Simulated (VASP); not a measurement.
All values below come from optB88-vdW, VASP's PBE PAW potentials (set 64) (plane waves; VASP 6.6.1).

VASP ran on this input.

**KPOINTS**
```
Automatic mesh
0
G
 10 10 5
```

### INCAR
```
IBRION  =  2   # conjugate gradients
SIGMA  =  0.1
LCHARG  =  .FALSE.
GGA  =  BO
LMAXMIX  =  4
NELM  =  100
LASPH  =  .TRUE.
ENCUT  =  480   # plane-wave cut-off (eV)
LUSE_VDW  =  .TRUE.
LREAL  =  .FALSE.
PARAM1  =  0.1833333333
EDIFF  =  1E-6   # SCF stop (eV)
SYSTEM  =  TiS2
PARAM2  =  0.22
ISIF  =  3   # ions, shape and volume
ISMEAR  =  1
AGGAC  =  0.0
NSW  =  60
ALGO  =  Normal   # blocked Davidson
LWAVE  =  .FALSE.
PREC  =  Accurate
EDIFFG  =  -0.02   # ionic stop
```

### POSCAR
```
TiS2
1
    3.3386308417    -0.0000000000     0.0000000000
   -1.6693154208     2.8913394726    -0.0000000000
    0.0000000000    -0.0000000000     5.7169839512
Ti S
1 2
Direct
  0.0000000000   0.0000000000   0.0000000000
  0.3333330000   0.6666670000   0.2508605119
  0.6666670000   0.3333330000   0.7491394881
```

POTCAR, in this order: Ti_sv S (PBE.64 set). Program: vasp_std.

Output

**OUTCAR**
```
 ion  position               nearest neighbor table
   1  0.000  0.000  0.000-   2 2.40   3 2.40   3 2.40   2 2.40   3 2.40   2 2.40
   2  0.333  0.667  0.251-   1 2.40   1 2.40   1 2.40
   3  0.667  0.333  0.749-   1 2.40   1 2.40   1 2.40
  LATTYP: Found a hexagonal cell.
 ALAT       =     3.3386308417
 C/A-ratio  =     1.7123737910
 Subroutine PRICEL returns:
 Original cell was already a primitive cell.
 Subroutine GETGRP returns: Found 12 space group operations
The static configuration has the point symmetry D_3d.
The dynamic configuration has the point symmetry D_3d.
 Subroutine INISYM returns: Found 12 space group operations
 Subroutine IBZKPT returns following result:
 Found     58 irreducible k-points:

 Following reciprocal coordinates:
            Coordinates               Weight
  0.000000  0.000000  0.000000      1.000000
  0.100000 -0.000000  0.000000      6.000000
  0.200000 -0.000000  0.000000      6.000000
  0.300000 -0.000000  0.000000      6.000000
  0.400000 -0.000000  0.000000      6.000000
  0.500000 -0.000000  0.000000      3.000000
  0.100000  0.100000  0.000000      6.000000
  0.200000  0.100000  0.000000     12.000000
  0.300000  0.100000  0.000000     12.000000
  0.400000  0.100000  0.000000     12.000000
  0.200000  0.200000  0.000000      6.000000
  0.300000  0.200000  0.000000     12.000000
  0.400000  0.200000  0.000000      6.000000
  0.300000  0.300000  0.000000      6.000000
  0.000000  0.000000  0.200000      2.000000
  0.100000 -0.000000  0.200000      6.000000
  0.000000  0.100000  0.200000      6.000000
  0.200000 -0.000000  0.200000      6.000000
  0.000000  0.200000  0.200000      6.000000
  0.300000 -0.000000  0.200000      6.000000
  0.000000  0.300000  0.200000      6.000000
  0.400000 -0.000000  0.200000      6.000000
...
```

OSZICAR:
```
       N       E                     dE             d eps       ncg     rms          rms(c)
DAV:   1     0.206673613986E+03    0.20667E+03   -0.11495E+04  1856   0.144E+03
DAV:   2     0.312790596619E+01   -0.20355E+03   -0.20155E+03  2032   0.375E+02
DAV:   3    -0.171112629360E+02   -0.20239E+02   -0.19943E+02  2952   0.107E+02
DAV:   4    -0.176200028176E+02   -0.50874E+00   -0.50855E+00  2400   0.175E+01
DAV:   5    -0.176391467049E+02   -0.19144E-01   -0.19143E-01  2992   0.290E+00    0.150E+01
DAV:   6    -0.153132346970E+02    0.23259E+01   -0.43299E+01  2560   0.523E+01    0.119E+01
DAV:   7    -0.143507396616E+02    0.96250E+00   -0.23576E+01  2640   0.349E+01    0.608E+00
DAV:   8    -0.141341363928E+02    0.21660E+00   -0.40302E+00  2424   0.158E+01    0.307E+00
DAV:   9    -0.140768259462E+02    0.57310E-01   -0.40828E-01  2408   0.528E+00    0.732E-01
DAV:  10    -0.140749076931E+02    0.19183E-02   -0.38779E-02  2344   0.163E+00    0.407E-01
DAV:  11    -0.140765019900E+02   -0.15943E-02   -0.18078E-02  2576   0.991E-01    0.316E-01
DAV:  12    -0.140750246553E+02    0.14773E-02   -0.86106E-03  2664   0.665E-01    0.529E-02
DAV:  13    -0.140750469379E+02   -0.22283E-04   -0.12985E-04  2048   0.987E-02    0.245E-02
DAV:  14    -0.140750399756E+02    0.69623E-05   -0.57629E-05  2936   0.535E-02    0.819E-03
DAV:  15    -0.140750405627E+02   -0.58712E-06   -0.16349E-06  1320   0.140E-02
   1 F= -.14075041E+02 E0= -.14075183E+02  d E =-.140750E+02
       N       E                     dE             d eps       ncg     rms          rms(c)
DAV:   1    -0.150108186897E+02   -0.93578E+00   -0.22124E+01  2272   0.600E+01    0.935E+00
DAV:   2    -0.150939699561E+02   -0.83151E-01   -0.21266E+01  2328   0.400E+01    0.569E+00
DAV:   3    -0.140888440965E+02    0.10051E+01   -0.50007E+00  2512   0.163E+01    0.130E+00
DAV:   4    -0.140767621143E+02    0.12082E-01   -0.45659E-01  2152   0.369E+00    0.827E-01
DAV:   5    -0.140727871049E+02    0.39750E-02   -0.18615E-01  2760   0.289E+00    0.623E-01
DAV:   6    -0.140764632899E+02   -0.36762E-02   -0.24973E-02  2640   0.132E+00    0.228E-01
DAV:   7    -0.140802493398E+02   -0.37860E-02   -0.16486E-02  2640   0.887E-01    0.411E-01
DAV:   8    -0.140793170734E+02    0.93227E-03   -0.13404E-02  2616   0.846E-01    0.550E-02
DAV:   9    -0.140793696787E+02   -0.52605E-04   -0.35768E-04  2440   0.151E-01    0.351E-02
DAV:  10    -0.140793581440E+02    0.11535E-04   -0.57888E-05  2504   0.483E-02    0.169E-02
DAV:  11    -0.140793570057E+02    0.11384E-05   -0.42283E-06  1920   0.198E-02    0.856E-03
DAV:  12    -0.140793566583E+02    0.34739E-06   -0.56608E-06  1928   0.197E-02
   2 F= -.14079357E+02 E0= -.14079340E+02  d E =-.431610E-02
       N       E                     dE             d eps       ncg     rms          rms(c)
DAV:   1    -0.142974768863E+02   -0.21812E+00   -0.49761E+00  2168   0.277E+01    0.406E+00
DAV:   2    -0.142096358588E+02    0.87841E-01   -0.21968E+00  2224   0.142E+01    0.220E+00
DAV:   3    -0.141165974657E+02    0.93038E-01   -0.12336E+00  2592   0.738E+00    0.121E+00
DAV:   4    -0.140955364366E+02    0.21061E-01   -0.15854E-01  2064   0.373E+00    0.314E-01
DAV:   5    -0.140978018823E+02   -0.22654E-02   -0.10987E-02  2328   0.711E-01    0.244E-01
DAV:   6    -0.140991907095E+02   -0.13888E-02   -0.22649E-03  3136   0.248E-01    0.154E-01
DAV:   7    -0.140997933402E+02   -0.60263E-03   -0.83890E-04  2576   0.186E-01    0.394E-02
DAV:   8    -0.140998593262E+02   -0.65986E-04   -0.42269E-04  2760   0.958E-02    0.317E-02
DAV:   9    -0.140998653765E+02   -0.60503E-05   -0.53555E-05  2272   0.653E-02    0.143E-02
DAV:  10    -0.140998652262E+02    0.15028E-06   -0.40158E-06  1960   0.231E-02
   3 F= -.14099865E+02 E0= -.14099893E+02  d E =-.248247E-01
       N       E                     dE             d eps       ncg     rms          rms(c)
DAV:   1    -0.141136672471E+02   -0.13802E-01   -0.51823E-01  2080   0.899E+00    0.726E-01
DAV:   2    -0.141075837179E+02    0.60835E-02   -0.41906E-02  1944   0.165E+00    0.424E-01
DAV:   3    -0.141063389345E+02    0.12448E-02   -0.16896E-02  2592   0.118E+00    0.262E-01
DAV:   4    -0.141052119102E+02    0.11270E-02   -0.88884E-03  2640   0.626E-01    0.111E-01
DAV:   5    -0.141051205414E+02    0.91369E-04   -0.99839E-04  2904   0.242E-01    0.629E-02
DAV:   6    -0.141051221112E+02   -0.15697E-05   -0.13860E-04  2304   0.109E-01    0.125E-02
DAV:   7    -0.141051231763E+02   -0.10651E-05   -0.12567E-05  2584   0.261E-02    0.989E-03
DAV:   8    -0.141051232294E+02   -0.53095E-07   -0.14800E-06  1416   0.130E-02
   4 F= -.14105123E+02 E0= -.14105035E+02  d E =-.525800E-02
       N       E                     dE             d eps       ncg     rms          rms(c)
DAV:   1    -0.141109167208E+02   -0.57935E-02   -0.29028E-01  2064   0.673E+00    0.544E-01
DAV:   2    -0.141075523801E+02    0.33643E-02   -0.23716E-02  1944   0.122E+00    0.319E-01
DAV:   3    -0.141068884942E+02    0.66389E-03   -0.98741E-03  2592   0.896E-01    0.201E-01
DAV:   4    -0.141062193110E+02    0.66918E-03   -0.51037E-03  2640   0.473E-01    0.834E-02
DAV:   5    -0.141061668904E+02    0.52421E-04   -0.54631E-04  2928   0.181E-01    0.472E-02
DAV:   6    -0.141061673389E+02   -0.44852E-06   -0.74326E-05  2264   0.810E-02    0.899E-03
DAV:   7    -0.141061679250E+02   -0.58603E-06   -0.73124E-06  2552   0.198E-02
   5 F= -.14106168E+02 E0= -.14106004E+02  d E =-.630270E-02
```

### OUTCAR
```
------------------------ aborting loop because EDIFF is reached ----------------------------------------
  FORCE on cell =-STRESS in cart. coord.  units (eV):
  Direction    XX          YY          ZZ          XY          YZ          ZX
  --------------------------------------------------------------------------------------
  Total        0.0006632      0.0006632      0.0574964      0.0000000      0.0000000      0.0000000
  in kB        0.0184907      0.0184907      1.6029531      0.0000000      0.0000000      0.0000000
  external PRESSURE =       0.5466448 kB  Pullay stress =       0.0000000 kB
  volume of cell :       57.47
      direct lattice vectors                 reciprocal lattice vectors
     3.412201760  0.000000000  0.000000000     0.293065906  0.169201658  0.000000000
    -1.706100880  2.955053780 -0.000000000    -0.000000000  0.338403317  0.000000000
     0.000000000 -0.000000000  5.699415814    -0.000000000 -0.000000000  0.175456579
  FREE ENERGIE OF THE ION-ELECTRON SYSTEM (eV)
  ---------------------------------------------------
  free  energy   TOTEN  =       -14.1061679250 eV

  energy  without entropy=      -14.1056751752  energy(sigma->0) =      -14.10600368

 reached required accuracy - stopping structural energy minimisation
```
(Selected blocks of OUTCAR.)

**CONTCAR**
```
TiS2
   1.00000000000000
     3.4122017600992143    0.0000000000012869    0.0000000000000000
    -1.7061008799973909    2.9550537802170260   -0.0000000000000000
     0.0000000000000000   -0.0000000000000000    5.6994158135079385
  Ti              S
     1     2
Direct
     0.0000000000000000    0.0000000000000000    0.0000000000000000
     0.3333330000000032    0.6666669999999968    0.2495862698346284
     0.6666669999999968    0.3333330000000032    0.7504137301653715
```

File OUTCAR:
```
 val. band max:        5.2848192745   @ k =   0.5000  -0.0000   0.4000

 cond. band min:       5.3089213670   @ k =   0.0000   0.4000   0.4000


 Fermi energy:         5.2870675536

 k-point     1 :       0.0000    0.0000    0.0000
  band No.  band energies     occupation
      1     -52.2916      2.00000
      2     -28.6170      2.00000
      3     -28.5790      2.00000
      4     -28.5790      2.00000
      5      -8.4111      2.00000
      6      -6.7662      2.00000
      7       0.0169      2.00000
      8       2.5102      2.00000
      9       2.5102      2.00000
     10       5.2481      1.60777
     11       5.3469      0.16165
     12       5.3469      0.16157
     13       5.7437     -0.00000
     14       5.7437     -0.00000
     15       6.1726     -0.00000
     16       8.6710      0.00000

 k-point     2 :       0.1000   -0.0000    0.0000
  band No.  band energies     occupation
      1     -52.2904      2.00000
      2     -28.6146      2.00000
      3     -28.5911      2.00000
      4     -28.5818      2.00000
      5      -8.2958      2.00000
      6      -6.7423      2.00000
      7       0.1615      2.00000
      8       2.3073      2.00000
      9       2.5509      2.00000
     10       4.4431      2.00000
     11       4.8384      2.00000
     12       5.2327      1.78669
     13       5.9013     -0.00000
     14       6.2037     -0.00000
     15       6.3767     -0.00000
     16       8.4606      0.00000

 k-point     3 :       0.2000   -0.0000    0.0000
  band No.  band energies     occupation
      1     -52.2875      2.00000
      2     -28.6227      2.00000
      3     -28.6083      2.00000
      4     -28.5890      2.00000
      5      -7.9718      2.00000
      6      -6.6810      2.00000
      7       0.5733      2.00000
      8       1.8926      2.00000
      9       2.6410      2.00000
     10       3.0597      2.00000
     11       4.2720      2.00000
     12       4.8615      2.00000
     13       5.7962     -0.00000
...
```

Energy and stress use the plane-wave basis of the starting cell.

The compound is TiS2 in the 1T layered structure. This run relaxes it. Symmetry was kept, so distortions that lower it aren't found. The start is the result of an earlier pass.
